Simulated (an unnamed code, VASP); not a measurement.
# Cross-check of TiCl2 (2H-TiCl2 monolayer) between VASP and the unnamed code, part 2 of 2

Aim: how closely do two programs agree when they are given the same cell, functional and k mesh? Of the first pair: The structure shown is the start of the unnamed-code relaxation below; VASP solves that cell, so the two are compared at the walk's first step.

VASP 6.6.1 and the unnamed code.

So far: The starting structure; the unnamed code: relaxation, r2SCAN with D4.

### Step 3. VASP: single point, r2SCAN with D4, start cell, pair 1

Level of this step: r2SCAN with D4, no spin polarisation; plane waves and PAW (Cl, Ti_sv) (VASP).

The same cell, functional, mesh and smearing now go to VASP, with its own data sets.

Lines of VASP's logs that name or quote its potential files are left out.

File INCAR:

```
SYSTEM = TiCl2
PREC = Accurate
ENCUT = 440
EDIFF = 1E-06
NELM = 120
ISMEAR = -1
SIGMA = 0.05
LREAL = .FALSE.
ALGO = Normal
METAGGA = R2SCAN
IVDW = 13
VDW_S6 = 1
VDW_S8 = 0.6018749
VDW_A1 = 0.51559235
VDW_A2 = 5.77342911
LASPH = .TRUE.
NBANDS = 19
LORBIT = 11
LWAVE = .FALSE.
LCHARG = .FALSE.
ISIF = 2
LDIPOL = .TRUE.
IDIPOL = 3
DIPOL = 0.5 0.5 0.5
LVHAR = .TRUE.
GGA_COMPAT = .FALSE.
EFERMI = MIDGAP
NELMDL = -8
LMIXTAU = .TRUE.
KPAR = 2
```

File POSCAR:

```
TiCl2
1.0
    3.3765600000      0.0000000000      0.0000000000
   -1.6882800000      2.9241870000      0.0000000000
    0.0000000000      0.0000000000     37.6185620000
Cl Ti
2 1
Direct
    0.3333333333      0.6666666667      0.4558919610
    0.3333333333      0.6666666667      0.5441080390
    0.0000000000      0.0000000000      0.5000000000
```

File KPOINTS:

```
Automatic mesh
0
Gamma
12 12 1
0 0 0
```

The projector-augmented-wave data sets are Cl and Ti_sv (PBE family, release 64).

Launch:

```sh
> mpirun -np 2 vasp_std
```

Numbers of over 12 decimals in the logs are rounded to 6 here.

Output:

```text
[banner, memory and clock lines left out]
running    2 mpi-ranks, on    1 nodes
 distrk:  each k-point on    1 cores,    2 groups
 distr:  one band on    1 cores,    1 groups

 POSCAR found type information on POSCAR ClTi
 POSCAR found :  2 types and       3 ions
|                                                                             |
|               ----> ADVICE to this user running VASP <----                  |
|                                                                             |
|     You enforced a specific xc type in the INCAR file but a different       |
|     [... a line on the potential file left out ...]
|     I HOPE YOU KNOW WHAT YOU ARE DOING!                                     |
|                                                                             |

 LDA part: xc-table for (None), standard interpolation
 POSCAR, INCAR and KPOINTS ok, starting setup
 FFT: planning ... GRIDC
 FFT: planning ... GRID_SOFT
 FFT: planning ... GRID
 WAVECAR not read
 entering main loop
       N       E                     dE             d eps       ncg     rms          rms(c)
DAV:   1     0.192789495502E+03    0.19279E+03   -0.10564E+04   898   0.890E+02
DAV:   2    -0.280320319168E+01   -0.19559E+03   -0.18982E+03  1018   0.244E+02
DAV:   3    -0.366951526048E+02   -0.33892E+02   -0.33763E+02  1203   0.974E+01
DAV:   4    -0.381263702080E+02   -0.14312E+01   -0.14157E+01  1003   0.195E+01
DAV:   5    -0.382387398045E+02   -0.11237E+00   -0.11211E+00  1145   0.443E+00
DAV:   6    -0.382398634750E+02   -0.11237E-02   -0.11222E-02   990   0.550E-01
DAV:   7    -0.382398988364E+02   -0.35361E-04   -0.35359E-04  1156   0.871E-02
DAV:   8    -0.382398991586E+02   -0.32216E-06   -0.32214E-06   977   0.747E-03    0.115E+01
DAV:   9    -0.344972794791E+02    0.37426E+01   -0.11380E+01   925   0.351E+01    0.525E+00
DAV:  10    -0.331875270559E+02    0.13098E+01   -0.14209E+00   826   0.101E+01    0.236E+00
DAV:  11    -0.336659254978E+02   -0.47840E+00   -0.31335E-01   860   0.537E+00    0.119E+00
DAV:  12    -0.323886131830E+02    0.12773E+01   -0.12678E-01   836   0.348E+00    0.458E-01
DAV:  13    -0.323697122344E+02    0.18901E-01   -0.64568E-03   852   0.800E-01    0.369E-01
DAV:  14    -0.319012932404E+02    0.46842E+00   -0.30529E-02   806   0.167E+00    0.343E-01
[...]
DAV:  76    -0.301390261954E+02    0.72761E-03   -0.23264E-05   830   0.398E-02    0.493E-02
DAV:  77    -0.301383493733E+02    0.67682E-03   -0.16099E-05   912   0.335E-02    0.545E-02
DAV:  78    -0.301390105598E+02   -0.66119E-03   -0.15869E-05   812   0.334E-02    0.508E-02
DAV:  79    -0.301386913165E+02    0.31924E-03   -0.40168E-05   782   0.421E-02    0.868E-02
DAV:  80    -0.301380010369E+02    0.69028E-03   -0.16996E-05   746   0.310E-02    0.769E-02
DAV:  81    -0.301388787241E+02   -0.87769E-03   -0.26433E-05   734   0.424E-02    0.723E-02
DAV:  82    -0.301391825021E+02   -0.30378E-03   -0.32016E-06   963   0.140E-02    0.722E-02
DAV:  83    -0.301391834287E+02   -0.92668E-06   -0.25609E-07   532   0.382E-03
   1 F= -.30304034E+02 E0= -.30304024E+02  d E =-.203239E-04
```

Hardware: 2 MPI ranks of Intel Xeon 6975P-C (Granite Rapids), shared host.

Parts of OUTCAR (step 3):

```text
ion  position               nearest neighbor table
   1  0.333  0.667  0.456-   3 2.56   3 2.56   3 2.56
   2  0.333  0.667  0.544-   3 2.56   3 2.56   3 2.56
   3  0.000  0.000  0.500-   1 2.56   2 2.56   1 2.56   2 2.56   1 2.56   2 2.56

  LATTYP: Found a hexagonal cell.
 ALAT       =     3.3765600000
 C/A-ratio  =    11.1410909328

 Subroutine GETGRP returns: Found 12 space group operations
 (whereof 12 operations were pure point group operations)

The static configuration has the point symmetry D_3h.

 Found     19 irreducible k-points:

   k-points           NKPTS =     19   k-points in BZ     NKDIM =     19   number of bands    NBANDS=     19

   dimension x,y,z NGX =    24 NGY =   24 NGZ =  270
   dimension x,y,z NGXF=    48 NGYF=   48 NGZF=  540

   ENCUT  =  440.0 eV  32.34 Ry    5.69 a.u.   5.78  5.78 64.34*2*pi/ulx,y,z

   NELECT =      26.0000    total number of electrons

 k-points in reciprocal lattice and weights: Automatic mesh
   0.00000000  0.00000000  0.00000000       0.007
   0.08333333  0.00000000  0.00000000       0.042
   0.16666667  0.00000000  0.00000000       0.042
   0.25000000  0.00000000  0.00000000       0.042
   0.33333333  0.00000000  0.00000000       0.042
   0.41666667  0.00000000  0.00000000       0.042
   0.50000000  0.00000000  0.00000000       0.021
   0.08333333  0.08333333  0.00000000       0.042
   0.16666667  0.08333333  0.00000000       0.083
[...]
0.33333333  0.25000000  0.00000000       0.083
   0.33333333  0.33333333  0.00000000       0.014

 dipolmoment           0.000000      0.000000      0.000000 electrons x Angstroem

 average (electrostatic) potential at core
       1-103.2780       2-103.2780       3 -89.4033

 E-fermi :  -2.6155

 k-point     1 :       0.0000    0.0000    0.0000
  band No.  band energies     occupation
    ...
      9      -7.0522      2.00000
     10      -7.0522      2.00000
     11      -6.7420      2.00000
     12      -6.7420      2.00000
     13      -3.2143      1.99999
     14      -2.0887      0.00005
     15      -2.0887      0.00005
     16      -1.6044      0.00000
     17      -1.6044      0.00000
     18       0.1988      0.00000
    ...

 k-point     2 :       0.0833    0.0000    0.0000
  band No.  band energies     occupation
    ...
      9      -7.3174      2.00000
     10      -7.0662      2.00000
     11      -6.9401      2.00000
     12      -6.8183      2.00000
     13      -3.2397      1.99999
     14      -2.1073      0.00008
     15      -2.0605      0.00003
     16      -1.6048      0.00000
     17      -1.5404      0.00000
     18       0.4801      0.00000
    ...

 k-point     3 :       0.1667    0.0000    0.0000
  band No.  band energies     occupation
    ...
      9      -7.8652      2.00000
     10      -7.3903      2.00000
     11      -7.1071      2.00000
     12      -7.0141      2.00000
     13      -3.3408      2.00000
     14      -2.0928      0.00006
     15      -1.9671      0.00000
     16      -1.5534      0.00000
     17      -1.3831      0.00000
     18       1.1255      0.00000
    ...

  DFT-D4 for vdW energy calculation

  Edisp (eV):   -0.16485

  Total      -3.13873    -3.13873    -3.51294    -0.00000     0.00000     0.00000
  in kB     -13.53888   -13.53888   -15.15302    -0.00000     0.00000     0.00000
  external pressure =      -14.08 kB  Pullay stress =        0.00 kB

  energy-cutoff  :      440.00
  volume of cell :      371.43
      direct lattice vectors                 reciprocal lattice vectors
     3.376560000  0.000000000  0.000000000     0.296159405  0.170987697  0.000000000
    -1.688280000  2.924187000  0.000000000     0.000000000  0.341975394  0.000000000
     0.000000000  0.000000000 37.618562000     0.000000000  0.000000000  0.026582622

 POSITION                                       TOTAL-FORCE (eV/Angst)
 -----------------------------------------------------------------------------------
     -0.00000      1.94946     17.15000         0.000000     -0.000000      1.002083
     -0.00000      1.94946     20.46856         0.000000     -0.000000     -1.002083
      0.00000      0.00000     18.80928        -0.000000      0.000000     -0.000000
 -----------------------------------------------------------------------------------
    total drift:                                0.000000      0.000002     -0.000000

  FREE ENERGIE OF THE ION-ELECTRON SYSTEM (eV)
  ---------------------------------------------------
  free  energy   TOTEN  =       -30.3040343338 eV

  energy  without entropy=      -30.3040140098  energy(sigma->0) =      -30.30402417

 vacuum level on the upper side and lower side of the slab         1.682         1.682

 total charge
# of ion       s       p       d       tot
------------------------------------------
    1        1.609   3.547   0.000   5.156
    2        1.609   3.547   0.000   5.156
    3        2.111   6.078   1.846  10.036
--------------------------------------------------
tot          5.328  13.172   1.846  20.347

[... 3 further parts left out ...]
```

This run has no spin polarisation, so a moment on Ti, if there is one, isn't seen.

### Step 4. Side by side

Known differences besides the potentials themselves: VASP keeps PBE cores, the unnamed code makes them for the functional; the unnamed code cuts the interaction across the vacuum, VASP repeats the sheet with a dipole correction (LDIPOL); the cutoff is 500 eV in the unnamed code and 440 eV in VASP; in our runs with r2SCAN, forces from VASP's data set Ti_sv part from the unnamed code's all-electron ones, so neither program is the reference here. Total energies have different zeros and are not compared.

Forces (eV/Å; atoms numbered as in POSCAR):

```csv
atom,"unnamed code x, y, z","VASP x, y, z"
Cl1,"0.000, 0.000, 1.016","0.000, 0.000, 1.002"
Cl2,"0.000, 0.000, -1.016","0.000, 0.000, -1.002"
Ti3,"0.000, 0.000, 0.000","0.000, 0.000, 0.000"
```

The forces differ by 6.4 meV/Å r.m.s., which is 1.4 % of the r.m.s. force of 0.472 eV/Å (both taken over all components). VASP's last cycles still show a density residual of 7e-03, so its state may not be settled. Where the cell holds vacuum, a pressure given here is an average over it and none of the material.

### Step 5. The unnamed code: relaxation, r2SCAN with D4

This run makes the geometry at which the two programs are then compared.

The structure compared here is the end of the unnamed-code relaxation.

This is the run of step 2 again, met here at its other cell.

### Step 6. VASP: single point, r2SCAN with D4, relaxed cell, pair 2

The same cell, functional, mesh and smearing now go to VASP, with its own data sets.

INCAR is that of step 3.

File POSCAR:

```
TiCl2
1.0
    3.2566097838      0.0000000000      0.0000000000
   -1.6283048919      2.8203068030      0.0000000000
    0.0000000000      0.0000000000     37.6185624536
Cl Ti
2 1
Direct
    0.3333333333      0.6666666667      0.4580100114
    0.3333333333      0.6666666667      0.5419899886
    0.0000000000      0.0000000000      0.5000000000
```

KPOINTS is that of step 3.

Launch:

```sh
> mpirun -np 2 vasp_std
```

Output:

```text
[banner, memory and clock lines left out]
running    2 mpi-ranks, on    1 nodes
[...]
[... a notice as in an earlier step ...]

 LDA part: xc-table for (None), standard interpolation
 POSCAR, INCAR and KPOINTS ok, starting setup
[...]
entering main loop
       N       E                     dE             d eps       ncg     rms          rms(c)
DAV:   1     0.201434861859E+03    0.20143E+03   -0.10807E+04   882   0.905E+02
DAV:   2    -0.255646931474E+01   -0.20399E+03   -0.19733E+03   997   0.246E+02
DAV:   3    -0.367648453806E+02   -0.34208E+02   -0.34091E+02  1198   0.101E+02
DAV:   4    -0.381369085785E+02   -0.13721E+01   -0.13645E+01   997   0.196E+01
[...]
DAV:   8    -0.382377776720E+02   -0.30990E-06   -0.30977E-06   969   0.813E-03    0.133E+01
DAV:   9    -0.348337032583E+02    0.34041E+01   -0.88849E+00   900   0.341E+01    0.582E+00
DAV:  10    -0.329997535530E+02    0.18339E+01   -0.14128E+00   836   0.975E+00    0.245E+00
[... 91 further cycles ...]
DAV: 102    -0.303122228794E+02   -0.78880E-04   -0.46414E-06   974   0.138E-02    0.879E-04
DAV: 103    -0.303122726827E+02   -0.49803E-04   -0.25272E-06   826   0.102E-02    0.969E-04
DAV: 104    -0.303122632601E+02    0.94227E-05   -0.14929E-07   554   0.260E-03    0.117E-03
DAV: 105    -0.303122692678E+02   -0.60077E-05   -0.40940E-08   514   0.135E-03    0.115E-03
[...]
DAV: 109    -0.303123388024E+02    0.12870E-05   -0.83910E-08   587   0.227E-03    0.625E-04
DAV: 110    -0.303124003324E+02   -0.61530E-04   -0.21782E-05   888   0.279E-02    0.584E-04
DAV: 111    -0.303124001414E+02    0.19103E-06   -0.49255E-07   663   0.584E-03
   1 F= -.30492854E+02 E0= -.30492852E+02  d E =-.302725E-05
```

From OUTCAR (step 6):

```text
  Edisp (eV):   -0.18045

  Total       0.00132     0.00132     0.08455    -0.00000     0.00000     0.00000
  in kB       0.00610     0.00610     0.39206    -0.00000     0.00000     0.00000
  external pressure =        0.13 kB  Pullay stress =        0.00 kB

 POSITION                                       TOTAL-FORCE (eV/Angst)
 -----------------------------------------------------------------------------------
     -0.00000      1.88020     17.22968         0.000000      0.000000     -0.053843
     -0.00000      1.88020     20.38888        -0.000000      0.000000      0.053843
      0.00000      0.00000     18.80928         0.000000      0.000000      0.000000
 -----------------------------------------------------------------------------------
    total drift:                                0.000000     -0.000000     -0.000000

  FREE ENERGIE OF THE ION-ELECTRON SYSTEM (eV)
  ---------------------------------------------------
  free  energy   TOTEN  =       -30.4928537792 eV

  energy  without entropy=      -30.4928507519  energy(sigma->0) =      -30.49285227

[... 1 part as in an earlier step ...]

[... 2 further parts left out ...]
[key lines of the parts left out:]
E-fermi :  -2.1081
```

### Step 7. Differences

Both answers:

```csv
quantity,unnamed code,VASP,difference
gap on the k mesh (eV),1.056,1.060,-0.005
```

Forces (eV/Å; atoms numbered as in POSCAR):

```csv
atom,"unnamed code x, y, z","VASP x, y, z"
Cl1,"0.000, 0.000, 0.000","0.000, 0.000, -0.054"
Cl2,"0.000, 0.000, 0.000","0.000, 0.000, 0.054"
Ti3,"0.000, 0.000, 0.000","0.000, 0.000, 0.000"
```

The forces differ by 25 meV/Å r.m.s., where the r.m.s. force is 0.000 eV/Å in the unnamed code and 0.025 eV/Å in VASP: the atoms lie near their places of rest in the unnamed code, so a percentage would say little (all taken over all components). A gap on the mesh is an upper bound, since the band edges may lie between its points. Where the cell holds vacuum, a pressure given here is an average over it and none of the material.

### Step 8. Outcome

```yaml
r_m_s_force_difference_single_point_r2scan_with_d4_start_cell_pair_1: 1.4 % of the r.m.s. force
r_m_s_force_difference_single_point_r2scan_with_d4_relaxed_cell_pair_2: 25 meV/Å
```

What this shows: The r.m.s. force difference is 25 meV/Å (single point, r2SCAN with D4, relaxed cell, pair 2), beyond the 12 meV/Å picked in this series as the mark of a large difference. What causes the difference of the single point, r2SCAN with D4, relaxed cell, pair 2 pair stays open here. How closely two codes agree says nothing of how well the functional describes the real material.

[Lines on the potential files, build, host, timing and source positions are cut from VASP's logs without a mark.]

[Logs are printed without paths, hosts, clocks, repeated set-up lines and the standing remarks that a program may print on its own settings, such as how far it seeks lower states.]

[Hosts, paths, dates, database ids (printed as entryN), source tags and the programs' standing remarks are cut or masked in the printed files.]

[VASP runs that did not converge can be left out without a line of their own.]
